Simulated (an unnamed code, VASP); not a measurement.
# Cross-check of TiClO (TiClO monolayer) between VASP and the unnamed code, part 2 of 3

Wanted: the spread between two codes on one cell, functional and k mesh. The cell is taken from a series of runs on this material, whose earlier steps may have relaxed, scaled, displaced or heated it; both programs get it as it stands.

VASP 6.6.1 and the unnamed code.

So far: Set-up; the unnamed code: single point, PBEsol, DFT+U, pair 1.

## 3. VASP: single point, PBEsol, DFT+U, pair 1

Level of this step: PBEsol, DFT+U (Ti d 2.1 eV), spin-polarised from a ferromagnetic start; plane waves and PAW (Ti_sv, Cl, O) (VASP).

The same cell, functional, mesh and smearing now go to VASP, with its own data sets.

Lines of VASP's logs that name or quote its potential files are left out.

INCAR reads:

```
SYSTEM = TiClO
PREC = Accurate
ENCUT = 520
EDIFF = 1E-06
NELM = 200
ISMEAR = -1
SIGMA = 0.04
LREAL = .FALSE.
ALGO = Normal
GGA = PS
NBANDS = 70
ISPIN = 2
MAGMOM = 0.67 0.67 0.67 0.67 0.01 0.01 0.01 0.01 -0.01 -0.01 -0.01 -0.01
LDAU = .TRUE.
LDAUTYPE = 2
LDAUL = 2 -1 -1
LDAUU = 2.1 0 0
LDAUJ = 0 0 0
LDAUPRINT = 1
LASPH = .TRUE.
LMAXMIX = 4
LORBIT = 11
LWAVE = .FALSE.
LCHARG = .FALSE.
ISIF = 2
GGA_COMPAT = .FALSE.
KPAR = 2
```

POSCAR reads:

```
TiClO
1.0
    6.5572000000      0.0000000000      0.0000000000
    0.0000000000      3.7900000000      0.0000000000
    0.0000000000      0.0000000000     20.1392000000
Ti Cl O
4 4 4
Direct
    1.0000000000      0.5000000000      0.5486440000
    0.5000000000      0.5000000000      0.5486440000
    0.2500000000      0.0000000000      0.4513560000
    0.7500000000      0.0000000000      0.4513560000
    0.2500000000      0.5000000000      0.6275920000
    0.7500000000      0.5000000000      0.6275920000
    1.0000000000      0.0000000000      0.3724080000
    0.5000000000      0.0000000000      0.3724080000
    0.2500000000      0.5000000000      0.4740830000
    0.7500000000      0.5000000000      0.4740830000
    1.0000000000      0.0000000000      0.5259170000
    0.5000000000      0.0000000000      0.5259170000
```

KPOINTS reads:

```
Automatic mesh
0
Gamma
4 7 1
0 0 0
```

The projector-augmented-wave data sets are Ti_sv, Cl and O (PBE family, release 64).

Started as:

```
$ mpirun -np 2 vasp_std
```

Numbers of over 12 decimals in the logs are rounded to 6 here.

What it wrote:

```text
[banner, memory and clock lines left out]
running    2 mpi-ranks, on    1 nodes
 distrk:  each k-point on    1 cores,    2 groups
 distr:  one band on    1 cores,    1 groups

 POSCAR found type information on POSCAR TiClO
 POSCAR found :  3 types and      12 ions
|                                                                             |
|               ----> ADVICE to this user running VASP <----                  |
|                                                                             |
|     You enforced a specific xc type in the INCAR file but a different       |
|     [... a line on the potential file left out ...]
|     I HOPE YOU KNOW WHAT YOU ARE DOING!                                     |
|                                                                             |

 LDA part: xc-table for (Slater+PW92), standard interpolation
 POSCAR, INCAR and KPOINTS ok, starting setup
 FFT: planning ... GRIDC
 FFT: planning ... GRID_SOFT
 FFT: planning ... GRID
 WAVECAR not read
 entering main loop
       N       E                     dE             d eps       ncg     rms          rms(c)
DAV:   1     0.122341124496E+04    0.12234E+04   -0.46893E+04  3784   0.128E+03
DAV:   2     0.880963104942E+02   -0.11353E+04   -0.10941E+04  4178   0.380E+02
DAV:   3    -0.845006761576E+02   -0.17260E+03   -0.17078E+03  4456   0.152E+02
DAV:   4    -0.100269122879E+03   -0.15768E+02   -0.15708E+02  5496   0.429E+01
DAV:   5    -0.101702172578E+03   -0.14330E+01   -0.14324E+01  5064   0.927E+00    0.340E+01
DAV:   6    -0.834843358495E+02    0.18218E+02   -0.81964E+01  4986   0.564E+01    0.131E+01
DAV:   7    -0.839325750190E+02   -0.44824E+00   -0.12149E+01  4418   0.172E+01    0.983E+00
DAV:   8    -0.837556645942E+02    0.17691E+00   -0.41710E+00  4062   0.671E+00    0.389E+00
DAV:   9    -0.840006258171E+02   -0.24496E+00   -0.48087E-01  4138   0.377E+00    0.284E+00
DAV:  10    -0.839903091698E+02    0.10317E-01   -0.14119E-01  4414   0.221E+00    0.143E+00
DAV:  11    -0.840496963340E+02   -0.59387E-01   -0.35737E-02  4490   0.103E+00    0.699E-01
DAV:  12    -0.841314953729E+02   -0.81799E-01   -0.17240E-02  4552   0.441E-01    0.455E-01
DAV:  13    -0.841803668162E+02   -0.48871E-01   -0.83805E-03  4162   0.342E-01    0.320E-01
DAV:  14    -0.842462571726E+02   -0.65890E-01   -0.97439E-03  4078   0.252E-01    0.223E-01
[...]
DAV:  23    -0.843755060993E+02   -0.75108E-04   -0.47707E-06  3458   0.477E-03    0.173E-03
DAV:  24    -0.843755406957E+02   -0.34596E-04   -0.17205E-06  3406   0.246E-03    0.124E-03
DAV:  25    -0.843755551394E+02   -0.14444E-04   -0.49945E-07  2908   0.181E-03    0.514E-04
DAV:  26    -0.843755628569E+02   -0.77175E-05   -0.33255E-07  2688   0.109E-03    0.355E-04
DAV:  27    -0.843755659985E+02   -0.31416E-05   -0.12207E-07  2560   0.713E-04    0.244E-04
DAV:  28    -0.843755674217E+02   -0.14232E-05   -0.75023E-08  2470   0.499E-04    0.117E-04
DAV:  29    -0.843755690043E+02   -0.15825E-05   -0.11568E-07  2596   0.459E-04    0.755E-05
DAV:  30    -0.843755693039E+02   -0.29959E-06   -0.27644E-08  2434   0.327E-04
   1 F= -.84375569E+02 E0= -.84375340E+02  d E =-.459316E-03  mag=     4.0000
```

OUTCAR, selected parts (step 3):

```text
ion  position               nearest neighbor table
   1  0.000  0.500  0.549-  11 1.95  11 1.95   9 2.22  10 2.22   5 2.28   6 2.28
   2  0.500  0.500  0.549-  12 1.95  12 1.95   9 2.22  10 2.22   5 2.28   6 2.28
   3  0.250  0.000  0.451-   9 1.95   9 1.95  12 2.22  11 2.22   7 2.28   8 2.28
   4  0.750  0.000  0.451-  10 1.95  10 1.95  12 2.22  11 2.22   7 2.28   8 2.28
   5  0.250  0.500  0.628-   1 2.28   2 2.28
   6  0.750  0.500  0.628-   1 2.28   2 2.28
   7  0.000  0.000  0.372-   3 2.28   4 2.28
   8  0.500  0.000  0.372-   3 2.28   4 2.28
   9  0.250  0.500  0.474-   3 1.95   3 1.95   1 2.22   2 2.22
  10  0.750  0.500  0.474-   4 1.95   4 1.95   1 2.22   2 2.22
  11  0.000  0.000  0.526-   1 1.95   1 1.95   4 2.22   3 2.22
  12  0.500  0.000  0.526-   2 1.95   2 1.95   4 2.22   3 2.22

  LATTYP: Found a simple orthorhombic cell.
 ALAT       =     3.7900000000
 B/A-ratio  =     1.7301319261
 C/A-ratio  =     5.3137730871

 Subroutine GETGRP returns: Found  8 space group operations
 (whereof  4 operations were pure point group operations)

The static configuration has the point symmetry C_2v.
 The point group associated with its full space group is D_2h.

 Found     12 irreducible k-points:

   k-points           NKPTS =     12   k-points in BZ     NKDIM =     12   number of bands    NBANDS=     70

   dimension x,y,z NGX =    50 NGY =   28 NGZ =  150
   dimension x,y,z NGXF=   100 NGYF=   56 NGZF=  300

   ENCUT  =  520.0 eV  38.22 Ry    6.18 a.u.  12.19  7.05 37.45*2*pi/ulx,y,z

   NELECT =     100.0000    total number of electrons

 k-points in reciprocal lattice and weights: Automatic mesh
   0.00000000  0.00000000  0.00000000       0.036
   0.25000000  0.00000000  0.00000000       0.071
   0.50000000  0.00000000  0.00000000       0.036
   0.00000000  0.14285714  0.00000000       0.071
   0.25000000  0.14285714  0.00000000       0.143
   0.50000000  0.14285714  0.00000000       0.071
   0.00000000  0.28571429  0.00000000       0.071
   0.25000000  0.28571429  0.00000000       0.143
   0.50000000  0.28571429  0.00000000       0.071
   0.00000000  0.42857143  0.00000000       0.071
   0.25000000  0.42857143  0.00000000       0.143
   0.50000000  0.42857143  0.00000000       0.071

atom =   1  type =  1  l = 2

 onsite density matrix

spin component  1

  0.0726 -0.0000  0.0000  0.0000 -0.0000
 -0.0000  0.0937  0.0000 -0.0000 -0.0000
  0.0000  0.0000  0.6941  0.0000 -0.2649
  0.0000 -0.0000  0.0000  0.1636  0.0000
 -0.0000 -0.0000 -0.2649  0.0000  0.3624

spin component  2

  0.0632  0.0000  0.0000 -0.0000  0.0000
  0.0000  0.0775 -0.0000  0.0000 -0.0000
  0.0000 -0.0000  0.0660 -0.0000  0.0627
 -0.0000  0.0000 -0.0000  0.1473  0.0000
  0.0000 -0.0000  0.0627  0.0000  0.1576

 occupancies and eigenvectors

  o =  0.0342  v =  0.0000  0.0000  0.0000  0.0000  0.0000  0.0000  0.0000 -0.8915 -0.0000  0.4529      0.0000  0.0000  0.0000  0.0000  0.0000  0.0000  0.0000  0.0000  0.0000  0.0000
  o =  0.0632  v =  0.0000  0.0000  0.0000  0.0000  0.0000  1.0000  0.0000  0.0000  0.0000  0.0000      0.0000  0.0000  0.0000  0.0000  0.0000  0.0000  0.0000  0.0000  0.0000  0.0000
  o =  0.0726  v =  1.0000  0.0000  0.0000  0.0000  0.0000  0.0000  0.0000  0.0000  0.0000  0.0000      0.0000  0.0000  0.0000  0.0000  0.0000  0.0000  0.0000  0.0000  0.0000  0.0000
  o =  0.0775  v =  0.0000  0.0000  0.0000  0.0000  0.0000  0.0000 -1.0000 -0.0000 -0.0000 -0.0000      0.0000  0.0000  0.0000  0.0000  0.0000  0.0000  0.0000  0.0000  0.0000  0.0000
  o =  0.0937  v =  0.0000  1.0000 -0.0000 -0.0000 -0.0000  0.0000  0.0000  0.0000  0.0000  0.0000      0.0000  0.0000  0.0000  0.0000  0.0000  0.0000  0.0000  0.0000  0.0000  0.0000
  o =  0.1473  v =  0.0000  0.0000  0.0000  0.0000  0.0000  0.0000 -0.0000  0.0000 -1.0000  0.0000      0.0000  0.0000  0.0000  0.0000  0.0000  0.0000  0.0000  0.0000  0.0000  0.0000
  o =  0.1636  v =  0.0000 -0.0000 -0.0000 -1.0000 -0.0000  0.0000  0.0000  0.0000  0.0000  0.0000      0.0000  0.0000  0.0000  0.0000  0.0000  0.0000  0.0000  0.0000  0.0000  0.0000
  o =  0.1894  v =  0.0000  0.0000  0.0000  0.0000  0.0000  0.0000 -0.0000  0.4529 -0.0000  0.8915      0.0000  0.0000  0.0000  0.0000  0.0000  0.0000  0.0000  0.0000  0.0000  0.0000
  o =  0.2157  v =  0.0000  0.0000  0.4844 -0.0000  0.8748  0.0000  0.0000  0.0000  0.0000  0.0000      0.0000  0.0000  0.0000  0.0000  0.0000  0.0000  0.0000  0.0000  0.0000  0.0000
  o =  0.8408  v =  0.0000  0.0000 -0.8748 -0.0000  0.4844  0.0000  0.0000  0.0000  0.0000  0.0000      0.0000  0.0000  0.0000  0.0000  0.0000  0.0000  0.0000  0.0000  0.0000  0.0000

atom =   2  type =  1  l = 2

 onsite density matrix

spin component  1

  0.0726 -0.0000 -0.0000 -0.0000  0.0000
 -0.0000  0.0937  0.0000 -0.0000 -0.0000
 -0.0000  0.0000  0.6941  0.0000 -0.2649
 -0.0000 -0.0000  0.0000  0.1636 -0.0000
  0.0000 -0.0000 -0.2649 -0.0000  0.3624

spin component  2

  0.0632  0.0000  0.0000 -0.0000  0.0000
  0.0000  0.0775 -0.0000  0.0000  0.0000
[...]
o =  0.1894  v =  0.0000  0.0000  0.0000  0.0000  0.0000  0.0000  0.0000 -0.4529 -0.0000 -0.8915      0.0000  0.0000  0.0000  0.0000  0.0000  0.0000  0.0000  0.0000  0.0000  0.0000
  o =  0.2157  v =  0.0000 -0.0000 -0.4844  0.0000 -0.8748  0.0000  0.0000  0.0000  0.0000  0.0000      0.0000  0.0000  0.0000  0.0000  0.0000  0.0000  0.0000  0.0000  0.0000  0.0000
  o =  0.8408  v =  0.0000  0.0000  0.8748  0.0000 -0.4844  0.0000  0.0000  0.0000  0.0000  0.0000      0.0000  0.0000  0.0000  0.0000  0.0000  0.0000  0.0000  0.0000  0.0000  0.0000

 average (electrostatic) potential at core
       1 -82.4134       2 -82.4134       3 -82.4134       4 -82.4134       5 -97.5782
       6 -97.5782       7 -97.5782       8 -97.5782       9 -77.0499      10 -77.0499
      11 -77.0499      12 -77.0499

 E-fermi :  -0.3299

 spin component 1
 k-point     1 :       0.0000    0.0000    0.0000
  band No.  band energies     occupation
    ...
     48      -3.9179      1.00000
     49      -1.8128      1.00000
     50      -1.5649      1.00000
     51      -0.6063      0.99900
     52      -0.6063      0.99900
     53      -0.1284      0.00645
     54       0.1717      0.00000
     55       0.1717      0.00000
     56       0.7405      0.00000
     57       0.8494      0.00000
    ...

 k-point     2 :       0.2500    0.0000    0.0000
  band No.  band energies     occupation
    ...
     48      -4.3162      1.00000
     49      -1.5454      1.00000
     50      -1.3218      1.00000
     51      -0.7608      0.99998
     52      -0.6701      0.99980
     53      -0.1268      0.00619
     54       0.0507      0.00007
     55       0.2632      0.00000
     56       0.6462      0.00000
     57       0.8740      0.00000
    ...

 k-point     3 :       0.5000    0.0000    0.0000
  band No.  band energies     occupation
    ...
     48      -4.5311      1.00000
     49      -1.0978      1.00000
     50      -1.0978      1.00000
     51      -0.9433      1.00000
     52      -0.9433      1.00000
     53      -0.0788      0.00187
     54      -0.0788      0.00187
     55       0.4397      0.00000
     56       0.4397      0.00000
     57       1.1075      0.00000
    ...

 k-point     4 :       0.0000    0.1429    0.0000
  band No.  band energies     occupation
    ...
     48      -4.1228      1.00000
     49      -1.7597      1.00000
     50      -1.5928      1.00000
     51      -0.5936      0.99863
     52      -0.5936      0.99863
     53       0.1717      0.00000
     54       0.1717      0.00000
     55       0.1975      0.00000
     56       0.6671      0.00000
     57       0.6671      0.00000
    ...

 k-point     5 :       0.2500    0.1429    0.0000
  band No.  band energies     occupation
    ...
     48      -4.2872      1.00000
     49      -1.4972      1.00000
     50      -1.3462      1.00000
     51      -0.7318      0.99996
     52      -0.6765      0.99983
     53       0.1660      0.00000
     54       0.1832      0.00000
     55       0.2210      0.00000
     56       0.5967      0.00000
     57       0.6750      0.00000
    ...

 k-point     6 :       0.5000    0.1429    0.0000
  band No.  band energies     occupation
    ...
     48      -4.3567      1.00000
     49      -1.0593      1.00000
     50      -1.0593      1.00000
     51      -0.9555      1.00000
     52      -0.9555      1.00000
     53       0.1451      0.00001
     54       0.1451      0.00001
     55       0.4179      0.00000
     56       0.4179      0.00000
     57       0.7953      0.00000
    ...

  Total       15.2930354      3.8946028      9.8552532      0.0000000      0.0000000      0.0000000
  in kB       48.9558303     12.4673428     31.5484852      0.0000000      0.0000000      0.0000000
  external PRESSURE =      30.9905528 kB  Pullay stress =       0.0000000 kB

  energy-cutoff  :      520.00
  volume of cell :      500.50
      direct lattice vectors                 reciprocal lattice vectors
     6.557200000  0.000000000  0.000000000     0.152504118  0.000000000  0.000000000
     0.000000000  3.790000000  0.000000000     0.000000000  0.263852243  0.000000000
     0.000000000  0.000000000 20.139200000     0.000000000  0.000000000  0.049654405

 POSITION                                       TOTAL-FORCE (eV/Angst)
 -----------------------------------------------------------------------------------
      0.00000      1.89500     11.04925         0.000000      0.000000     -1.662733
      3.27860      1.89500     11.04925         0.000000      0.000000     -1.662733
      1.63930      0.00000      9.08995        -0.000000      0.000000      1.662733
      4.91790      0.00000      9.08995        -0.000000      0.000000      1.662733
      1.63930      1.89500     12.63920         0.000000     -0.000000      1.700783
      4.91790      1.89500     12.63920        -0.000000     -0.000000      1.700783
      0.00000      0.00000      7.50000         0.000000      0.000000     -1.700783
      3.27860      0.00000      7.50000         0.000000      0.000000     -1.700783
      1.63930      1.89500      9.54765        -0.000000     -0.000000      0.450095
      4.91790      1.89500      9.54765        -0.000000     -0.000000      0.450095
      0.00000      0.00000     10.59155         0.000000      0.000000     -0.450095
      3.27860      0.00000     10.59155         0.000000      0.000000     -0.450095
 -----------------------------------------------------------------------------------
    total drift:                                0.000000      0.000000      0.000000

  FREE ENERGIE OF THE ION-ELECTRON SYSTEM (eV)
  ---------------------------------------------------
  free  energy   TOTEN  =       -84.3755693039 eV

  energy  without entropy=      -84.3751099874  energy(sigma->0) =      -84.37533965

 total charge
# of ion       s       p       d       tot
------------------------------------------
    1        2.187   6.208   1.872  10.268
    2        2.187   6.208   1.872  10.268
    3        2.187   6.208   1.872  10.268
    4        2.187   6.208   1.872  10.268
    5        1.592   3.575   0.000   5.168
    6        1.592   3.575   0.000   5.168
    7        1.592   3.575   0.000   5.168
    8        1.592   3.575   0.000   5.168
    9        1.558   3.507   0.000   5.065
   10        1.558   3.507   0.000   5.065
   11        1.558   3.507   0.000   5.065
   12        1.558   3.507   0.000   5.065
--------------------------------------------------
tot         21.351  53.160   7.489  82.000

 magnetization (x)
# of ion       s       p       d       tot
------------------------------------------
    1        0.008   0.007   0.870   0.885
    2        0.008   0.007   0.870   0.885
    3        0.008   0.007   0.870   0.885
    4        0.008   0.007   0.870   0.885
    5       -0.001  -0.002   0.000  -0.002
    6       -0.001  -0.002   0.000  -0.002
    7       -0.001  -0.002   0.000  -0.002
    8       -0.001  -0.002   0.000  -0.002
    9       -0.001  -0.012   0.000  -0.014
   10       -0.001  -0.012   0.000  -0.014
   11       -0.001  -0.012   0.000  -0.014
   12       -0.001  -0.012   0.000  -0.014
--------------------------------------------------
tot          0.026  -0.030   3.482   3.478

[... 6 further parts left out ...]
```

The magnetic state follows from one typed start and may not be the lowest.

## 4. Differences

Known differences besides the potentials themselves: VASP starts from the moments at which the unnamed code ended; U acts on the PAW sphere in VASP and on atomic orbitals in the unnamed code, so only states and trends compare; the cutoff is 420 eV in the unnamed code and 520 eV in VASP; the unnamed code makes its cores anew for this functional, VASP keeps those of its PBE data sets; site moments are counted in spheres of each program's own size. Total energies have different zeros and are not compared.

Both answers:

| quantity | unnamed code | VASP | difference |
| --- | --- | --- | --- |
| total moment (μB) | 4.00 | 4.00 | 0.00 |
| moment on Ti1 (μB) | 0.67 | 0.89 | -0.22 |
| moment on Ti2 (μB) | 0.67 | 0.89 | -0.22 |
| moment on Ti3 (μB) | 0.67 | 0.89 | -0.22 |
| moment on Ti4 (μB) | 0.67 | 0.89 | -0.22 |

Where the cell holds vacuum, a pressure given here is an average over it and none of the material.

## 5. The unnamed code: single point, PBEsol, DFT+U, pair 2

With cell and atoms fixed, the geometry can't cause a difference; cores, projectors, grids and the points listed under the comparison can.

The cell is taken from a series of runs on this material, whose earlier steps may have relaxed, scaled, displaced or heated it; both programs get it as it stands.

input.yaml reads:

```yaml
crystal:
  lattice:
    - [6.5572, 0.0, 0.0]
    - [0.0, 3.79, 0.0]
    - [0.0, 0.0, 20.1392]
  atoms:
    - { symbol: Ti, position: [0.0, 0.5, 0.548644], spin: 1.0 }
    - { symbol: Ti, position: [0.5, 0.5, 0.548644], spin: -1.0 }
    - { symbol: Ti, position: [0.25, 0.0, 0.451356], spin: 1.0 }
    - { symbol: Ti, position: [0.75, 0.0, 0.451356], spin: -1.0 }
    - { symbol: Cl, position: [0.25, 0.5, 0.627592] }
    - { symbol: Cl, position: [0.75, 0.5, 0.627592] }
    - { symbol: O, position: [0.25, 0.5, 0.474083] }
    - { symbol: O, position: [0.75, 0.5, 0.474083] }
    - { symbol: O, position: [0.0, 0.0, 0.525917] }
    - { symbol: O, position: [0.5, 0.0, 0.525917] }
    - { symbol: Cl, position: [0.0, 0.0, 0.372408] }
    - { symbol: Cl, position: [0.5, 0.0, 0.372408] }
magnetization:
  spin_polarized: true
kpoints:
  mp_grid: { grid: [4, 7, 1] }
hamiltonian:
  xc: pbesol
  hubbard:
    sites:
      - { species: Ti, l: d, u_eff: 2.1 }
      - { site: 0, l: d, u_eff: 2.1, starting_ns: [{ spin: up, occupation_matrix: ti1_major }, { spin: down, occupation_matrix: ti1_minor }] }
      - { site: 1, l: d, u_eff: 2.1, starting_ns: [{ spin: up, occupation_matrix: ti1_minor }, { spin: down, occupation_matrix: ti1_major }] }
      - { site: 2, l: d, u_eff: 2.1, starting_ns: [{ spin: up, occupation_matrix: ti2_major }, { spin: down, occupation_matrix: ti2_minor }] }
      - { site: 3, l: d, u_eff: 2.1, starting_ns: [{ spin: up, occupation_matrix: ti2_minor }, { spin: down, occupation_matrix: ti2_major }] }
    projectors: ortho-atomic
    occupation_matrices:
      ti1_major:
        matrix:
          - [0.812, 0.0, 0.0, -0.302, 0.0]
          - [0.0, 0.225, 0.0, 0.0, 0.0]
          - [0.0, 0.0, 0.143, 0.0, 0.0]
          - [-0.302, 0.0, 0.0, 0.43, 0.0]
          - [0.0, 0.0, 0.0, 0.0, 0.127]
      ti1_minor:
        matrix:
          - [0.105, 0.0, 0.0, 0.065, 0.0]
          - [0.0, 0.206, 0.0, 0.0, 0.0]
          - [0.0, 0.0, 0.122, 0.0, 0.0]
          - [0.065, 0.0, 0.0, 0.201, 0.0]
          - [0.0, 0.0, 0.0, 0.0, 0.114]
      ti2_major:
        matrix:
          - [0.812, 0.0, 0.0, -0.302, 0.0]
          - [0.0, 0.225, 0.0, 0.0, 0.0]
          - [0.0, 0.0, 0.143, 0.0, 0.0]
          - [-0.302, 0.0, 0.0, 0.43, 0.0]
          - [0.0, 0.0, 0.0, 0.0, 0.127]
      ti2_minor:
        matrix:
          - [0.105, 0.0, 0.0, 0.065, 0.0]
          - [0.0, 0.206, 0.0, 0.0, 0.0]
          - [0.0, 0.0, 0.122, 0.0, 0.0]
          - [0.065, 0.0, 0.0, 0.201, 0.0]
          - [0.0, 0.0, 0.0, 0.0, 0.114]
scf:
  occupations: { method: fermi_dirac, width: 0.04 }
output:
  eigenvalues: true
```

Started as:

```
$ dft run input.yaml --threads 4 --pin off --max-ram 8192MiB --backend cpu --events-out ev --progress --plain --runs-dir out
```

What it wrote:

```text
[...]
Crystal: 12 atoms, lattice volume = 500.495 Å³
Basis set: ecut = 420 eV, 9779 PW (Γ)
Bands: 64, of which v1, the nominal top of the filled ones, is band 50 counted from 1 (49 counted from 0)
Symmetry: 4 space group operations
[...]
k-points: 12 of 28
[...]
Starting moments: Σ|m| = 4 μB on 4 of 12 sites
[...]
k-point 1 ↑: bands = [... 46 lower, -3.2710, -3.0276, -0.5769, -0.4455, 1.2186, 1.3452, 1.5553, 1.7761, ... 10 higher]
  k-point 2 ↑: bands = [... 46 lower, -3.3436, -3.1278, -0.5703, -0.5027, 1.4471, 1.4474, 1.7979, 1.8676, ... 10 higher]
  k-point 11 ↓: bands = [... 46 lower, -3.5436, -3.5432, -0.3104, -0.2927, 1.7701, 1.8042, 2.0538, 2.0920, ... 10 higher]
Occupation matrices written to <dir>
[key lines of the parts left out:]
SCF converged after 15 iterations
Magnetization: 0.0000 μB (50.0000 up, 50.0000 down)
Free energy (F): -16393.607817 eV
Fermi energy:    0.393113 eV
```

Wall time 21 s (4 threads of Arm Neoverse V1, shared host); peak memory 1.6 GiB.

(Part 2 of 3 ends here.)

[Lines on the potential files, build, host, timing and source positions are cut from VASP's logs without a mark.]

[Logs are printed without paths, hosts, clocks, repeated set-up lines and the standing remarks that a program may print on its own settings, such as how far it seeks lower states.]

[Hosts, paths, dates, database ids (printed as entryN), source tags and the programs' standing remarks are cut or masked in the printed files.]

[VASP runs that did not converge can be left out without a line of their own.]
